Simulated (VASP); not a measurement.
Method: HSE06 screened hybrid, VASP's PBE PAW potentials (set 64) (plane waves; VASP 6.6.1).

The input files of a VASP run:

INCAR:
```
ALGO  =  Normal   ! blocked Davidson
ENCUT  =  520   ! plane-wave cut-off (eV)
LHFCALC  =  .TRUE.
HFSCREEN  =  0.2   ! 1/Angstrom
PREC  =  Accurate
SYSTEM  =  EuS
LCHARG  =  .FALSE.
NELM  =  60   ! most electronic steps
LREAL  =  .FALSE.   ! projection in real space or not
ISIF  =  2   ! forces and stress, cell fixed
GGA  =  PE
LMAXMIX  =  6   ! l cut-off of mixed one-centre charges
PRECFOCK  =  Fast
ISMEAR  =  0   ! Gaussian
SIGMA  =  0.05
ISYM  =  3
LWAVE  =  .FALSE.
AEXX  =  0.25
EDIFF  =  1E-6
LASPH  =  .TRUE.   ! aspherical one-centre terms
```

File KPOINTS:
```
Automatic mesh
0
Gamma
6 6 6
0 0 0
```

File POSCAR:
```
EuS
1
    0.0000000000     2.9083292959     2.9083292959
    2.9083292959     0.0000000000     2.9083292959
    2.9083292959     2.9083292959     0.0000000000
Eu S
1 1
Direct
  0.0000000000   0.0000000000   0.0000000000
  0.5000000000   0.5000000000   0.5000000000
```

POTCAR, in this order: Eu_2 S (PBE.64 set). Program: vasp_std. Read from the step before: WAVECAR.

The resulting files:

File OSZICAR:
```
       N       E                     dE             d eps       ncg     rms          rms(c)
DAV:   1    -0.121348063959E+02   -0.12135E+02   -0.22566E-01   481   0.398E+00    0.103E+00
DAV:   2    -0.121373913476E+02   -0.25850E-02   -0.47493E-03   542   0.610E-01    0.728E-01
DAV:   3    -0.121373041623E+02    0.87185E-04   -0.10049E-04   581   0.101E-01    0.418E-01
DAV:   4    -0.121372565680E+02    0.47594E-04   -0.26423E-05   589   0.478E-02    0.235E-01
DAV:   5    -0.121372446392E+02    0.11929E-04   -0.11859E-05   581   0.306E-02    0.130E-01
DAV:   6    -0.121372393189E+02    0.53204E-05   -0.31113E-06   476   0.168E-02    0.710E-02
DAV:   7    -0.121372385285E+02    0.79039E-06   -0.85059E-07   266   0.105E-02
   1 F= -.12137239E+02 E0= -.12137239E+02  d E =-.108051E-12
```

File OUTCAR:
```
------------------------ aborting loop because EDIFF is reached ----------------------------------------
  FORCE on cell =-STRESS in cart. coord.  units (eV):
  Direction    XX          YY          ZZ          XY          YZ          ZX
  --------------------------------------------------------------------------------------
  Total        0.1854135      0.1854135      0.1854135      0.0000000      0.0000000     -0.0000000
  in kB        6.0379737      6.0379737      6.0379737      0.0000000      0.0000000     -0.0000000
  external PRESSURE =       6.0379737 kB  Pullay stress =       0.0000000 kB
  volume of cell :       49.20
      direct lattice vectors                 reciprocal lattice vectors
     0.000000000  2.908329296  2.908329296    -0.171920009  0.171920009  0.171920009
     2.908329296  0.000000000  2.908329296     0.171920009 -0.171920009  0.171920009
     2.908329296  2.908329296  0.000000000     0.171920009  0.171920009 -0.171920009
  FREE ENERGIE OF THE ION-ELECTRON SYSTEM (eV)
  ---------------------------------------------------
  free  energy   TOTEN  =       -12.1372385285 eV

  energy  without entropy=      -12.1372385285  energy(sigma->0) =      -12.13723853

  exchange ACFDT corr.  =         0.00000000  see jH, gK, PRB 81, 115126
```
(Selected blocks of OUTCAR.)

The 4f electrons are frozen in the core of the lanthanide potential, so 4f levels, which can set the real gap, and their magnetism are missing.

The compound is EuS in the rock salt structure. This cell is one point of a volume scan, at 0.97 of the reference volume. The cell's shape comes from a PBE relaxation.
